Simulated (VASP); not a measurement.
These are PBE GGA, VASP's PBE PAW potentials (set 64) (plane waves; VASP) values and carry that method's errors.

VASP ran on this input.

POSCAR:
```
Ga31As33
1
   11.5222104212    -0.0000000000    -0.0000000000
   -0.0000000000    11.5222104212     0.0000000000
    0.0000000000     0.0000000000    11.5222104212
Ga As
31 33
Direct
  0.5000000000   0.0000000000   0.0000000000
  0.7500000000   0.2500000000   0.0000000000
  0.7500000000   0.0000000000   0.2500000000
  0.0000000000   0.0000000000   0.0000000000
  0.2500000000   0.2500000000   0.0000000000
  0.5000000000   0.5000000000   0.0000000000
  0.7500000000   0.7500000000   0.0000000000
  0.2500000000   0.0000000000   0.2500000000
  0.5000000000   0.2500000000   0.2500000000
  0.7500000000   0.5000000000   0.2500000000
  0.5000000000   0.0000000000   0.5000000000
  0.7500000000   0.2500000000   0.5000000000
  0.7500000000   0.0000000000   0.7500000000
  0.0000000000   0.5000000000   0.0000000000
  0.2500000000   0.7500000000   0.0000000000
  0.0000000000   0.2500000000   0.2500000000
  0.2500000000   0.5000000000   0.2500000000
  0.5000000000   0.7500000000   0.2500000000
  0.0000000000   0.0000000000   0.5000000000
  0.2500000000   0.2500000000   0.5000000000
  0.7500000000   0.7500000000   0.5000000000
  0.2500000000   0.0000000000   0.7500000000
  0.5000000000   0.2500000000   0.7500000000
  0.7500000000   0.5000000000   0.7500000000
  0.0000000000   0.7500000000   0.2500000000
  0.0000000000   0.5000000000   0.5000000000
  0.2500000000   0.7500000000   0.5000000000
  0.0000000000   0.2500000000   0.7500000000
  0.2500000000   0.5000000000   0.7500000000
  0.5000000000   0.7500000000   0.7500000000
  0.0000000000   0.7500000000   0.7500000000
  0.6250000000   0.1250000000   0.1250000000
  0.8750000000   0.3750000000   0.1250000000
  0.8750000000   0.1250000000   0.3750000000
  0.1250000000   0.1250000000   0.1250000000
  0.3750000000   0.3750000000   0.1250000000
  0.6250000000   0.6250000000   0.1250000000
  0.8750000000   0.8750000000   0.1250000000
  0.3750000000   0.1250000000   0.3750000000
  0.6254130000   0.3791350000   0.3785160000
  0.8750000000   0.6250000000   0.3750000000
  0.6250000000   0.1250000000   0.6250000000
  0.8750000000   0.3750000000   0.6250000000
  0.8750000000   0.1250000000   0.8750000000
  0.1250000000   0.6250000000   0.1250000000
  0.3750000000   0.8750000000   0.1250000000
  0.1250000000   0.3750000000   0.3750000000
  0.3759360000   0.6266890000   0.3753570000
  0.6250000000   0.8750000000   0.3750000000
  0.1250000000   0.1250000000   0.6250000000
  0.3760740000   0.3791450000   0.6264650000
  0.4995300000   0.4975620000   0.5034130000
  0.6228940000   0.6213760000   0.6265390000
  0.8750000000   0.8750000000   0.6250000000
  0.3750000000   0.1250000000   0.8750000000
  0.6250000000   0.3750000000   0.8750000000
  0.8750000000   0.6250000000   0.8750000000
  0.1250000000   0.8750000000   0.3750000000
  0.1250000000   0.6250000000   0.6250000000
  0.3750000000   0.8750000000   0.6250000000
  0.1250000000   0.3750000000   0.8750000000
  0.3750000000   0.6250000000   0.8750000000
  0.6250000000   0.8750000000   0.8750000000
  0.1250000000   0.8750000000   0.8750000000
```

**KPOINTS**
```
Automatic mesh
0
Gamma
1 1 1
0 0 0
```

**INCAR**
```
NELMIN  =  4
ISPIN  =  2
IBRION  =  2
SIGMA  =  0.05
ALGO  =  Fast   ! Davidson, then RMM-DIIS
NELECT  =  261.0
LCHARG  =  .False.
ISIF  =  2   ! forces and stress, cell fixed
NSW  =  60   ! most ionic steps
PREC  =  Normal
EDIFF  =  1E-5
NELM  =  100   ! most electronic steps
EDIFFG  =  -0.03   ! ionic stop
ISYM  =  0
ENCUT  =  400
LREAL  =  Auto   ! projection in real space or not
SYSTEM  =  Ga31As33
GGA  =  PE
LORBIT  =  10
LMAXMIX  =  4
ISMEAR  =  0   ! Gaussian
NUPDOWN  =  1
LWAVE  =  .False.
LASPH  =  .True.   ! aspherical one-centre terms
MAGMOM  =  64*0.0156
```

POTCAR, in this order: Ga As (PBE.64 set). Program: vasp_gam.

Output of the run:

File OSZICAR:
```
       N       E                     dE             d eps       ncg     rms          rms(c)
DAV:   1     0.159949687555E+04    0.15995E+04   -0.94784E+04   652   0.113E+03
DAV:   2    -0.534105243914E+02   -0.16529E+04   -0.15769E+04   834   0.204E+02
DAV:   3    -0.251083473864E+03   -0.19767E+03   -0.19274E+03   784   0.729E+01
DAV:   4    -0.257718304112E+03   -0.66348E+01   -0.65620E+01   760   0.138E+01
DAV:   5    -0.257871443675E+03   -0.15314E+00   -0.15246E+00   800   0.203E+00    0.214E+01
RMM:   6    -0.251905413099E+03    0.59660E+01   -0.86005E+00   652   0.401E+00    0.126E+01
RMM:   7    -0.251139637620E+03    0.76578E+00   -0.12095E+01   652   0.465E+00    0.297E+00
RMM:   8    -0.250970978161E+03    0.16866E+00   -0.11355E+00   652   0.210E+00    0.138E+00
RMM:   9    -0.250994315237E+03   -0.23337E-01   -0.17167E-01   661   0.736E-01    0.453E-01
RMM:  10    -0.250989272161E+03    0.50431E-02   -0.50312E-02   661   0.339E-01    0.206E-01
RMM:  11    -0.250990860403E+03   -0.15882E-02   -0.92772E-03   676   0.157E-01    0.105E-01
RMM:  12    -0.250991812102E+03   -0.95170E-03   -0.38838E-03   652   0.108E-01    0.572E-02
RMM:  13    -0.250991817991E+03   -0.58889E-05   -0.63965E-04   689   0.397E-02    0.278E-02
RMM:  14    -0.250991827902E+03   -0.99111E-05   -0.17659E-04   691   0.208E-02    0.109E-02
RMM:  15    -0.250991837206E+03   -0.93035E-05   -0.39963E-05   479   0.945E-03
   1 F= -.25099184E+03 E0= -.25097386E+03  d E =-.250992E+03  mag=     1.0000
       N       E                     dE             d eps       ncg     rms          rms(c)
DAV:   1    -0.251182761382E+03   -0.19093E+00   -0.66702E+00   728   0.429E+00    0.848E-01
RMM:   2    -0.251223355682E+03   -0.40594E-01   -0.47967E-01   652   0.102E+00    0.292E-01
RMM:   3    -0.251230949273E+03   -0.75936E-02   -0.79839E-02   672   0.420E-01    0.242E-01
RMM:   4    -0.251231468791E+03   -0.51952E-03   -0.10950E-02   696   0.161E-01    0.159E-01
RMM:   5    -0.251231359256E+03    0.10954E-03   -0.21226E-03   656   0.770E-02    0.495E-02
RMM:   6    -0.251231408683E+03   -0.49427E-04   -0.48385E-04   686   0.349E-02    0.178E-02
RMM:   7    -0.251231405970E+03    0.27121E-05   -0.11936E-04   591   0.160E-02    0.979E-03
RMM:   8    -0.251231409016E+03   -0.30454E-05   -0.26004E-05   429   0.754E-03
   2 F= -.25123141E+03 E0= -.25121241E+03  d E =-.239572E+00  mag=     1.0000
       N       E                     dE             d eps       ncg     rms          rms(c)
DAV:   1    -0.251265824601E+03   -0.34419E-01   -0.81453E+00   664   0.471E+00    0.938E-01
RMM:   2    -0.251314745329E+03   -0.48921E-01   -0.58254E-01   652   0.112E+00    0.308E-01
RMM:   3    -0.251324314635E+03   -0.95693E-02   -0.97417E-02   675   0.465E-01    0.261E-01
RMM:   4    -0.251324923250E+03   -0.60862E-03   -0.13359E-02   688   0.180E-01    0.172E-01
RMM:   5    -0.251324793391E+03    0.12986E-03   -0.28275E-03   656   0.884E-02    0.524E-02
RMM:   6    -0.251324852265E+03   -0.58874E-04   -0.61970E-04   696   0.397E-02    0.206E-02
RMM:   7    -0.251324849146E+03    0.31189E-05   -0.16994E-04   608   0.187E-02    0.115E-02
RMM:   8    -0.251324852948E+03   -0.38024E-05   -0.33198E-05   445   0.847E-03
   3 F= -.25132485E+03 E0= -.25130568E+03  d E =-.333016E+00  mag=     1.0000
       N       E                     dE             d eps       ncg     rms          rms(c)
DAV:   1    -0.251324950174E+03   -0.10103E-03   -0.23856E-02   773   0.255E-01    0.493E-02
RMM:   2    -0.251325087161E+03   -0.13699E-03   -0.16232E-03   652   0.599E-02    0.163E-02
RMM:   3    -0.251325114464E+03   -0.27303E-04   -0.26388E-04   623   0.248E-02    0.985E-03
RMM:   4    -0.251325116407E+03   -0.19426E-05   -0.39037E-05   436   0.995E-03
   4 F= -.25132512E+03 E0= -.25130596E+03  d E =-.333279E+00  mag=     1.0000
       N       E                     dE             d eps       ncg     rms          rms(c)
DAV:   1    -0.251347216938E+03   -0.22102E-01   -0.88061E-01   658   0.169E+00    0.317E-01
RMM:   2    -0.251352446138E+03   -0.52292E-02   -0.64255E-02   652   0.434E-01    0.111E-01
RMM:   3    -0.251353468906E+03   -0.10228E-02   -0.10456E-02   695   0.175E-01    0.741E-02
RMM:   4    -0.251353457298E+03    0.11608E-04   -0.11816E-03   655   0.652E-02    0.323E-02
RMM:   5    -0.251353480656E+03   -0.23357E-04   -0.31590E-04   676   0.316E-02    0.145E-02
RMM:   6    -0.251353484450E+03   -0.37939E-05   -0.74483E-05   524   0.139E-02
   5 F= -.25135348E+03 E0= -.25133424E+03  d E =-.283680E-01  mag=     1.0000
       N       E                     dE             d eps       ncg     rms          rms(c)
DAV:   1    -0.251356187932E+03   -0.27073E-02   -0.48260E-01   680   0.125E+00    0.236E-01
RMM:   2    -0.251359083959E+03   -0.28960E-02   -0.35452E-02   652   0.322E-01    0.818E-02
RMM:   3    -0.251359648157E+03   -0.56420E-03   -0.57534E-03   691   0.130E-01    0.535E-02
RMM:   4    -0.251359644173E+03    0.39843E-05   -0.66664E-04   655   0.489E-02    0.233E-02
RMM:   5    -0.251359658370E+03   -0.14198E-04   -0.18096E-04   675   0.236E-02    0.108E-02
RMM:   6    -0.251359660329E+03   -0.19586E-05   -0.38181E-05   447   0.102E-02
   6 F= -.25135966E+03 E0= -.25134040E+03  d E =-.345439E-01  mag=     1.0000
       N       E                     dE             d eps       ncg     rms          rms(c)
DAV:   1    -0.251365355440E+03   -0.56971E-02   -0.26932E-01   658   0.969E-01    0.185E-01
RMM:   2    -0.251366785588E+03   -0.14301E-02   -0.18720E-02   652   0.249E-01    0.681E-02
RMM:   3    -0.251367081253E+03   -0.29566E-03   -0.31933E-03   695   0.102E-01    0.423E-02
RMM:   4    -0.251367071767E+03    0.94855E-05   -0.38164E-04   657   0.381E-02    0.176E-02
RMM:   5    -0.251367080316E+03   -0.85488E-05   -0.10422E-04   639   0.187E-02    0.826E-03
RMM:   6    -0.251367080442E+03   -0.12618E-06   -0.21970E-05   421   0.814E-03
   7 F= -.25136708E+03 E0= -.25134781E+03  d E =-.742011E-02  mag=     1.0000
       N       E                     dE             d eps       ncg     rms          rms(c)
DAV:   1    -0.251367626126E+03   -0.54581E-03   -0.70190E-02   728   0.495E-01    0.955E-02
RMM:   2    -0.251368012373E+03   -0.38625E-03   -0.49770E-03   652   0.128E-01    0.350E-02
RMM:   3    -0.251368091606E+03   -0.79233E-04   -0.85053E-04   697   0.525E-02    0.219E-02
RMM:   4    -0.251368088892E+03    0.27144E-05   -0.10156E-04   639   0.197E-02    0.918E-03
RMM:   5    -0.251368091173E+03   -0.22817E-05   -0.26897E-05   432   0.963E-03
   8 F= -.25136809E+03 E0= -.25134882E+03  d E =-.843084E-02  mag=     1.0000
       N       E                     dE             d eps       ncg     rms          rms(c)
DAV:   1    -0.251368984723E+03   -0.89583E-03   -0.52785E-02   684   0.429E-01    0.847E-02
RMM:   2    -0.251369275518E+03   -0.29079E-03   -0.37371E-03   652   0.110E-01    0.271E-02
RMM:   3    -0.251369329868E+03   -0.54350E-04   -0.61535E-04   683   0.448E-02    0.170E-02
RMM:   4    -0.251369331164E+03   -0.12960E-05   -0.83573E-05   595   0.173E-02
   9 F= -.25136933E+03 E0= -.25135006E+03  d E =-.123999E-02  mag=     1.0000
```

**OUTCAR**
```
------------------------ aborting loop because EDIFF is reached ----------------------------------------
  FORCE on cell =-STRESS in cart. coord.  units (eV):
  Direction    XX          YY          ZZ          XY          YZ          ZX
  --------------------------------------------------------------------------------------
  Total       46.0286019     46.0058515     46.0190806      0.0877165     -0.1099219     -0.0514207
  in kB       48.2093149     48.1854866     48.1993425      0.0918722     -0.1151297     -0.0538569
  external PRESSURE =      48.1980480 kB  Pullay stress =       0.0000000 kB
  volume of cell :     1529.70
      direct lattice vectors                 reciprocal lattice vectors
    11.522210421  0.000000000  0.000000000     0.086788903  0.000000000  0.000000000
     0.000000000 11.522210421  0.000000000     0.000000000  0.086788903  0.000000000
     0.000000000  0.000000000 11.522210421     0.000000000  0.000000000  0.086788903
  FREE ENERGIE OF THE ION-ELECTRON SYSTEM (eV)
  ---------------------------------------------------
  free  energy   TOTEN  =      -251.3693311642 eV

  energy  without entropy=     -251.3307808574  energy(sigma->0) =     -251.35005601

 total charge

# of ion       s       p       d       tot
------------------------------------------
    1        1.110   1.124   0.123   2.357
    2        1.095   1.140   0.127   2.362
    3        1.095   1.140   0.127   2.362
    4        1.110   1.135   0.126   2.371
    5        1.095   1.140   0.127   2.362
    6        1.112   1.136   0.126   2.375
    7        1.095   1.141   0.127   2.363
    8        1.095   1.140   0.127   2.362
    9        1.096   1.150   0.130   2.376
   10        1.096   1.150   0.130   2.377
   11        1.112   1.136   0.126   2.375
   12        1.096   1.150   0.130   2.376
   13        1.095   1.140   0.127   2.362
   14        1.110   1.124   0.124   2.358
   15        1.095   1.140   0.127   2.362
   16        1.095   1.140   0.127   2.362
   17        1.096   1.150   0.130   2.376
   18        1.096   1.151   0.130   2.377
   19        1.110   1.123   0.123   2.357
   20        1.096   1.150   0.130   2.376
   21        1.096   1.149   0.130   2.375
   22        1.095   1.140   0.127   2.362
   23        1.096   1.150   0.130   2.376
   24        1.097   1.150   0.130   2.376
   25        1.095   1.140   0.127   2.362
   26        1.112   1.136   0.126   2.375
   27        1.096   1.150   0.130   2.376
   28        1.095   1.140   0.127   2.362
   29        1.097   1.151   0.130   2.377
   30        1.097   1.150   0.130   2.376
   31        1.095   1.140   0.127   2.362
   32        1.222   1.588   0.025   2.836
   33        1.222   1.589   0.026   2.836
   34        1.222   1.588   0.025   2.836
   35        1.226   1.588   0.025   2.839
   36        1.228   1.590   0.025   2.843
   37        1.228   1.590   0.025   2.843
   38        1.226   1.588   0.025   2.838
   39        1.228   1.590   0.025   2.843
   40        1.238   1.539   0.028   2.805
   41        1.228   1.590   0.025   2.843
   42        1.228   1.590   0.025   2.842
   43        1.228   1.590   0.025   2.842
   44        1.226   1.588   0.025   2.838
   45        1.222   1.588   0.025   2.836
   46        1.222   1.588   0.026   2.836
   47        1.228   1.590   0.025   2.843
   48        1.238   1.539   0.028   2.805
   49        1.228   1.590   0.025   2.843
   50        1.222   1.588   0.026   2.836
   51        1.238   1.539   0.028   2.805
   52        1.363   1.285   0.036   2.685
   53        1.238   1.538   0.028   2.805
   54        1.222   1.589   0.026   2.836
   55        1.222   1.588   0.026   2.836
   56        1.228   1.590   0.025   2.842
   57        1.222   1.588   0.025   2.836
   58        1.222   1.588   0.025   2.835
   59        1.228   1.590   0.025   2.843
   60        1.228   1.590   0.025   2.842
   61        1.222   1.588   0.026   2.836
   62        1.228   1.590   0.025   2.843
   63        1.222   1.588   0.025   2.835
   64        1.226   1.588   0.025   2.839
--------------------------------------------------
tot         74.692  87.331   4.803 166.827

 magnetization (x)

# of ion       s       p       d       tot
------------------------------------------
    1       -0.000   0.003   0.001   0.003
    2        0.012   0.003   0.000   0.015
    3        0.012   0.003   0.000   0.015
    4       -0.001   0.003   0.000   0.003
    5        0.012   0.003   0.000   0.015
    6       -0.001   0.002   0.001   0.002
    7        0.012   0.003   0.000   0.015
    8        0.012   0.003   0.000   0.015
    9        0.013   0.004   0.000   0.017
   10        0.013   0.004   0.000   0.017
   11       -0.001   0.002   0.001   0.002
   12        0.013   0.004   0.000   0.017
   13        0.012   0.003   0.000   0.015
   14       -0.000   0.003   0.001   0.003
   15        0.012   0.003   0.000   0.015
   16        0.012   0.003   0.000   0.015
   17        0.013   0.004   0.000   0.017
...
```
(Selected blocks of OUTCAR.)

File CONTCAR:
```
Ga31As33
   1.00000000000000
    11.5222104212000005    0.0000000000000000    0.0000000000000000
     0.0000000000000000   11.5222104212000005    0.0000000000000000
     0.0000000000000000    0.0000000000000000   11.5222104212000005
  Ga              As
    31    33
Direct
     0.4999700359807899    0.0001650657159349    0.0001911126964702
     0.7502039122951404    0.2495718089856103    0.0004474046731390
     0.7502089729257289    0.0001207283323064    0.2498724216953233
     0.9999832311969326    0.0000041263336228    0.9999939145048774
     0.2499602360405168    0.2498397877007835    0.0001313877674917
     0.4999492404768143    0.4999397425774890    0.0002239080065265
     0.7501960404513310    0.7502372401165097    0.9998941358059924
     0.2499199240920916    0.0001773121421514    0.2499518425080540
     0.4983483466141343    0.2489572385415216    0.2489860082539060
     0.7517874075143254    0.5022674145673860    0.2484759345315492
     0.4999688373697330    0.0000829692132396    0.4999495313780752
     0.7516501680385730    0.2484519929184189    0.5021195893862158
     0.7502181924459197    0.9998674912839904    0.7502029015827271
     0.9999303519790275    0.4999580236384221    0.0002522600973787
     0.2496536057559975    0.7503241735400619    0.0003956797513095
     0.0000065199934283    0.2498697042578902    0.2499031632027249
     0.2486729913940186    0.4981582525105694    0.2486341317995258
     0.5021578759643213    0.7517712170008153    0.2484097280134437
     0.9998656016789996    0.9999701038218609    0.5001043683756334
     0.2485590595325693    0.2486342619889634    0.4982353290787047
     0.7512216600721210    0.7512058743844436    0.4981863433114316
     0.2497526877008644    0.0001923628084589    0.7502361786531976
     0.5020448876860413    0.2483669303009412    0.7518060478877837
     0.7517787031300059    0.4977136869930237    0.7519085005272125
     0.0001445378345254    0.7502999466073159    0.2498722528441737
     0.0000574115926765    0.4999765784675042    0.4999350194004145
     0.2484038650890661    0.7517358246544167    0.5020462194169093
     0.0002865861486937    0.2496563343216062    0.7502488679313039
     0.2478279376780856    0.5024629293173678    0.7522109531657047
     0.4978591385820791    0.7516674492220745    0.7518118502188600
     0.9997377430767891    0.7503777361729951    0.7501748008979235
     0.6251218502824932    0.1254952634830723    0.1256955484454918
     0.8745893742508017    0.3748009283764248    0.1255499728887789
     0.8746316854004609    0.1254519453750266    0.3748065877103343
     0.1249403650033077    0.1249742915514559    0.1249560809113785
     0.3751189036309324    0.3750281654859935    0.1247518092872302
     0.6250126147774435    0.6250554655449894    0.1245315278960981
     0.8750556470913999    0.8750846446210809    0.1249538924912010
     0.3751387680723369    0.1248201351241374    0.3751001776249034
     0.6311790065483476    0.3696891666022338    0.3695903814625146
     0.8755375010595913    0.6251405006024688    0.3751108987675510
     0.6249711314491795    0.1245526605811698    0.6249913772259084
     0.8756532246737446    0.3749772910560397    0.6250720504413941
     0.8750706905622583    0.1249378130199688    0.8750935110283963
     0.1253665390355279    0.6251589759958022    0.1255373102431915
     0.3748185843723446    0.8747409749766109    0.1254968226271977
     0.1246641691345053    0.3750868976075042    0.3750324751920524
     0.3691571383059098    0.6312826746693589    0.3690889114794213
     0.6250568189963782    0.8754587788432872    0.3751268828402654
     0.1254098254709969    0.1253649312363686    0.6251818687945926
     0.3684590271630414    0.3689227264228360    0.6319871584353851
     0.4996045993632310    0.4999248169609126    0.5006387165900177
     0.6308193321986596    0.6306860374988600    0.6315182551448718
     0.8744273621736706    0.8745441185233535    0.6251699969560696
     0.3747658823381723    0.1253876027782662    0.8747319111626700
     0.6250711102199528    0.3749157514171255    0.8757488318442731
     0.8746829873939158    0.6252320379929406    0.8747086033702464
     0.1254000732698728    0.8747688495774516    0.3748312557846549
     0.1244182507477231    0.6251325734026288    0.6249672677171934
     0.3750331266177191    0.8755591772107889    0.6250390248960003
     0.1252913317214334    0.3747463479615441    0.8748980665373607
     0.3749214969981138    0.6251270934369804    0.8757632593940027
     0.6252085628280142    0.8747330722628153    0.8747308232616838
     0.1249243085171883    0.8751009813628062    0.8750769541836898
```

The cell is charged, with a uniform compensating background. Its energy has no correction for this charge, and its pressure depends on the arbitrary zero of the potential, so the 48 kB is no physical pressure of the defective crystal. The supercell is sampled at Γ alone, which is coarse: total energies, pressure and levels can be off, energies of defects by several tenths of an eV.

The cell is a supercell with a defect, built from GaAs (zinc blende): As_Ga, charge -3. As_Ga is a donor and doesn't bind three extra electrons: they go into conduction-band-like states, and the site moments show the unpaired one spread over the cell. This is a formal charge state, not a localised level of the defect.
